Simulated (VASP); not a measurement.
Method: PBE GGA, VASP's PBE PAW potentials (set 64) (plane waves; VASP).

A VASP calculation is set up with these files.

**POSCAR**
```
Sn
1
    0.0000000000     3.2665100000     3.2526990000
    3.2590530000     0.0000000000     3.2526990000
    3.2590530000     3.2665100000     0.0000000000
Sn
2
Direct
  0.0000000000   0.0000000000   0.0000000000
  0.2366050000   0.2633950000   0.2633950000
```

INCAR:
```
SYSTEM = Sn
PREC = Accurate
ENCUT = 400
EDIFF = 1E-6
NELM = 100
ALGO = Normal
LREAL = .FALSE.
LASPH = .TRUE.
ISMEAR = 0
SIGMA = 0.05
GGA = PE
LMAXMIX = 4
LWAVE = .FALSE.
LCHARG = .FALSE.
ISIF = 2
KSPACING = 0.25
KGAMMA = .TRUE.
```

POTCAR, in this order: Sn_d (PBE.64 set). Program: vasp_std.

Output

OSZICAR:
```
       N       E                     dE             d eps       ncg     rms          rms(c)
DAV:   1     0.191697368672E+03    0.19170E+03   -0.13290E+04  3608   0.190E+03
DAV:   2     0.104285108487E+02   -0.18127E+03   -0.17893E+03  3606   0.401E+02
DAV:   3    -0.710181281458E+01   -0.17530E+02   -0.17393E+02  4002   0.138E+02
DAV:   4    -0.765124611799E+01   -0.54943E+00   -0.54887E+00  3976   0.267E+01
DAV:   5    -0.767271256201E+01   -0.21466E-01   -0.21466E-01  4858   0.486E+00    0.320E+00
DAV:   6    -0.763164767979E+01    0.41065E-01   -0.29331E-02  4374   0.239E+00    0.187E+00
DAV:   7    -0.761172472411E+01    0.19923E-01   -0.51010E-02  3840   0.257E+00    0.170E-01
DAV:   8    -0.761352679619E+01   -0.18021E-02   -0.55591E-03  3842   0.960E-01    0.599E-02
DAV:   9    -0.761394311549E+01   -0.41632E-03   -0.60108E-04  4394   0.163E-01    0.168E-02
DAV:  10    -0.761395550857E+01   -0.12393E-04   -0.37295E-05  4214   0.623E-02    0.574E-03
DAV:  11    -0.761395987963E+01   -0.43711E-05   -0.81543E-06  2914   0.213E-02    0.172E-03
DAV:  12    -0.761395995488E+01   -0.75255E-07   -0.27093E-07  2334   0.774E-03
   1 F= -.76139600E+01 E0= -.76137188E+01  d E =-.482245E-03
```

OUTCAR:
```
------------------------ aborting loop because EDIFF is reached ----------------------------------------
  FORCE on cell =-STRESS in cart. coord.  units (eV):
  Direction    XX          YY          ZZ          XY          YZ          ZX
  --------------------------------------------------------------------------------------
  Total        1.1413432      1.1598687      1.2100087      0.0000000     -0.8679146      0.0000000
  in kB       26.4044757     26.8330549     27.9930218      0.0000000    -20.0788247      0.0000000
  external PRESSURE =      27.0768508 kB  Pullay stress =       0.0000000 kB
  volume of cell :       69.25
      direct lattice vectors                 reciprocal lattice vectors
     0.000000000  3.266510000  3.252699000    -0.153418800  0.153068566  0.153718497
     3.259053000  0.000000000  3.252699000     0.153418800 -0.153068566  0.153718497
     3.259053000  3.266510000  0.000000000     0.153418800  0.153068566 -0.153718497
 POSITION                                       TOTAL-FORCE (eV/Angst)
 -----------------------------------------------------------------------------------
      0.00000      0.00000      0.00000         0.639658      0.000000      0.000000
      1.71684      1.63325      1.62635        -0.639658      0.000000     -0.000000
 -----------------------------------------------------------------------------------
    total drift:                                0.000053     -0.000001     -0.000001
  FREE ENERGIE OF THE ION-ELECTRON SYSTEM (eV)
  ---------------------------------------------------
  free  energy   TOTEN  =        -7.6139599549 eV

  energy  without entropy=       -7.6134777098  energy(sigma->0) =       -7.61371883
```
(Selected blocks of OUTCAR.)

The compound is Sn in the diamond structure, grey tin, stable below 13 °C. The cell was not relaxed at this level, atoms are displaced from their ideal sites. The run is one of a series of settings (KGAMMA = .TRUE., KSPACING = 0.25, KPOINTS file removed against the base run), some of them coarse on purpose.
